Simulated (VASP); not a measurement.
```xyz
2
Lattice="1.6659 -2.8855 0.0000 1.6659 2.8855 0.0000 0.0000 0.0000 5.1875" Properties=species:S:1:pos:R:3 pbc="T T T"
Sc     1.6659     0.9618     1.2969
Sc     1.6659    -0.9618     3.8906
```

These are r2SCAN meta-GGA, VASP's PBE PAW potentials (set 64) (plane waves; VASP) values and carry that method's errors. Numerical set-up: 480 eV cut-off, 12×12×8 Γ-centred mesh, first-order Methfessel-Paxton smearing of 0.10 eV, potentials Sc_sv.

Energy and stress use the plane-wave basis of the starting cell.

The ions, cell shape and volume at an external pressure of 30.0 GPa are relaxed. Give the cell that the relaxation ends in.

```xyz
2
Lattice="1.5082 -2.6123 0.0000 1.5082 2.6123 0.0000 0.0000 0.0000 4.5674" Properties=species:S:1:pos:R:3 pbc="T T T"
Sc     1.5082     0.8708     1.1418
Sc     1.5082    -0.8708     3.4255
```
Space group P6_3/mmc (194), at a tolerance of 0.03 Å.

How do energy and volume change from the first to the last step?

The energy (σ→0) changes by +521.6 meV/atom and the volume by -27.8 %, in 9 ionic steps.

The crystal is elemental Sc in the hcp structure. This run relaxes it under an external pressure of 30 GPa, at which real scandium has already left hcp for a more complex phase, so the cell is that of metastable hcp Sc. Symmetry was kept, so distortions that lower it aren't found.
